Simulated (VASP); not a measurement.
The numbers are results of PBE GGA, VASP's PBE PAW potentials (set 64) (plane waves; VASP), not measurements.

Input for VASP

### KPOINTS
```
Automatic mesh
0
Gamma
6 6 6
0 0 0
```

### POSCAR
```
KBr
4.7148860
  0.0000000000   0.7106511644   0.7035446527
  0.7106511644   0.0000000000   0.7035446527
  0.7106511644   0.7106511644   0.0000000000
K Br
1 1
direct
  0.0000000000   0.0000000000   0.0000000000
  0.5000000000   0.5000000000   0.5000000000
```

### INCAR
```
# general
SYSTEM   =  KBr
PREC     =  Accurate
ENCUT    =  480
LREAL    =  .False.
LASPH    =  .True.

# electronic loop
EDIFF    =  1E-7
NELM     =  100
ALGO     =  Normal
LMAXMIX  =  4

# smearing
ISMEAR   =  0
SIGMA    =  0.05

# functional
GGA      =  PE

# ions
ISIF     =  2

# output
LWAVE    =  .False.
LCHARG   =  .False.
```

POTCAR, in this order: K_sv Br (PBE.64 set). Program: vasp_std.

The resulting files:

OUTCAR:
```
 ion  position               nearest neighbor table
   1  0.000  0.000  0.000-
   2  0.500  0.500  0.500-
  LATTYP: Found a body centered tetragonal cell.
 ALAT       =     4.7385194357
 C/A-ratio  =     1.4000714267
 Subroutine PRICEL returns:
 Original cell was already a primitive cell.
 Subroutine GETGRP returns: Found 16 space group operations
The static configuration has the point symmetry D_4h.
The dynamic configuration has the point symmetry D_4h.
 Subroutine INISYM returns: Found 16 space group operations
 Subroutine IBZKPT returns following result:
 Found     30 irreducible k-points:

 Following reciprocal coordinates:
            Coordinates               Weight
  0.000000  0.000000  0.000000      1.000000
  0.166667  0.000000  0.000000      8.000000
  0.333333  0.000000  0.000000      8.000000
  0.500000  0.000000  0.000000      4.000000
  0.166667  0.166667  0.000000      2.000000
  0.333333  0.166667  0.000000      8.000000
  0.500000  0.166667  0.000000      8.000000
 -0.333333  0.166667  0.000000      8.000000
 -0.166667  0.166667  0.000000      4.000000
  0.333333  0.333333  0.000000      2.000000
  0.500000  0.333333  0.000000      8.000000
 -0.333333  0.333333  0.000000      4.000000
  0.500000  0.500000  0.000000      1.000000
  0.166667  0.000000  0.166667      4.000000
  0.333333 -0.000000  0.166667     16.000000
  0.500000  0.000000  0.166667     16.000000
 -0.333333  0.000000  0.166667     16.000000
 -0.166667 -0.000000  0.166667      8.000000
  0.500000  0.333333  0.166667      8.000000
 -0.333333  0.333333  0.166667     16.000000
 -0.166667  0.333333  0.166667      8.000000
 -0.333333  0.500000  0.166667      4.000000
  0.333333  0.000000  0.333333      4.000000
  0.500000  0.000000  0.333333     16.000000
 -0.333333  0.000000  0.333333      8.000000
  0.500000  0.166667  0.333333      8.000000
 -0.333333  0.166667  0.333333      8.000000
 -0.166667  0.500000  0.333333      4.000000
  0.500000  0.000000  0.500000      2.000000
 -0.333333  0.166667  0.500000      4.000000
   k-points           NKPTS =     30   k-points in BZ     NKDIM =     30   number of bands    NBANDS=     12
   number of dos      NEDOS =    301   number of ions     NIONS =      2
   total plane-waves  NPLWV =  46656
   dimension x,y,z NGX =    36 NGY =   36 NGZ =   36
   dimension x,y,z NGXF=    72 NGYF=   72 NGZF=   72
   ions per type =               1   1
   PREC   = accura    normal or accurate (medium, high low for compatibility)
   ISTART =      0    job   : 0-new  1-cont  2-samecut
   ICHARG =      2    charge: 1-file 2-atom 10-const
   ISPIN  =      1    spin polarized calculation?
   LNONCOLLINEAR =      F non collinear calculations
   LSORBIT =      F    spin-orbit coupling
   INIWAV =      1    electr: 0-lowe 1-rand  2-diag
   ENCUT  =  480.0 eV  35.28 Ry    5.94 a.u.   8.42  8.42  8.46*2*pi/ulx,y,z
   NELM   =    100;   NELMIN=  2; NELMDL= -5     # of ELM steps
   EDIFF  = 0.1E-06   stopping-criterion for ELM
   LREAL  =      F    real-space projection
   NLSPLINE    = F    spline interpolate recip. space projectors
   LMAXMIX     =    4 max onsite mixed and CHGCAR
   VOSKOWN=      0    Vosko Wilk Nusair interpolation
   EDIFFG = 0.1E-05   stopping-criterion for IOM
   NSW    =      0    number of steps for IOM
   NBLOCK =      1;   KBLOCK =      1    inner block; outer block
   IBRION =     -1    ionic relax: 0-MD 1-quasi-New 2-CG
   NFREE  =      0    steps in history (QN), initial steepest desc. (CG)
   ISIF   =      2    stress and relaxation
   ISYM   =      2    0-nonsym 1-usesym 2-fastsym
   TEIN   =    0.0    initial temperature
...
```

OSZICAR:
```
       N       E                     dE             d eps       ncg     rms          rms(c)
DAV:   1     0.101945234529E+03    0.10195E+03   -0.67472E+03   720   0.109E+03
DAV:   2    -0.159505575508E+00   -0.10210E+03   -0.94791E+02   900   0.264E+02
DAV:   3    -0.619257932630E+01   -0.60331E+01   -0.60115E+01   932   0.600E+01
DAV:   4    -0.640254489926E+01   -0.20997E+00   -0.20977E+00  1248   0.992E+00
DAV:   5    -0.640366891000E+01   -0.11240E-02   -0.11240E-02   932   0.792E-01    0.295E+00
DAV:   6    -0.622393372918E+01    0.17974E+00   -0.29450E-01   876   0.279E+00    0.214E+00
DAV:   7    -0.621136300231E+01    0.12571E-01   -0.13915E-01   884   0.216E+00    0.101E+00
DAV:   8    -0.622118008821E+01   -0.98171E-02   -0.16383E-02  1000   0.106E+00    0.130E-01
DAV:   9    -0.622182468234E+01   -0.64459E-03   -0.76793E-04   928   0.188E-01    0.821E-02
DAV:  10    -0.622230413737E+01   -0.47946E-03   -0.55557E-04   840   0.169E-01    0.168E-02
DAV:  11    -0.622230827194E+01   -0.41346E-05   -0.17305E-05  1008   0.266E-02    0.438E-03
DAV:  12    -0.622231143967E+01   -0.31677E-05   -0.45674E-06   848   0.177E-02    0.494E-03
DAV:  13    -0.622231164810E+01   -0.20843E-06   -0.38643E-07   972   0.372E-03    0.920E-04
DAV:  14    -0.622231174482E+01   -0.96716E-07   -0.15837E-07   860   0.283E-03
   1 F= -.62223117E+01 E0= -.62223117E+01  d E =-.135821E-16
```

OUTCAR:
```
------------------------ aborting loop because EDIFF is reached ----------------------------------------
  FORCE on cell =-STRESS in cart. coord.  units (eV):
  Direction    XX          YY          ZZ          XY          YZ          ZX
  --------------------------------------------------------------------------------------
  Total        0.0462850      0.0462850      0.1769426      0.0000000      0.0000000      0.0000000
  in kB        0.9956412      0.9956412      3.8062276      0.0000000      0.0000000      0.0000000
  external PRESSURE =       1.9325033 kB  Pullay stress =       0.0000000 kB
  volume of cell :       74.48
      direct lattice vectors                 reciprocal lattice vectors
     0.000000000  3.350639226  3.317132834    -0.149225257  0.149225257  0.150732583
     3.350639226  0.000000000  3.317132834     0.149225257 -0.149225257  0.150732583
     3.350639226  3.350639226  0.000000000     0.149225257  0.149225257 -0.150732583
  FREE ENERGIE OF THE ION-ELECTRON SYSTEM (eV)
  ---------------------------------------------------
  free  energy   TOTEN  =        -6.2223117448 eV

  energy  without entropy=       -6.2223117448  energy(sigma->0) =       -6.22231174
```
(Selected blocks of OUTCAR.)

The compound is KBr in the rock salt structure. This cell was strained or had an atom moved on purpose.
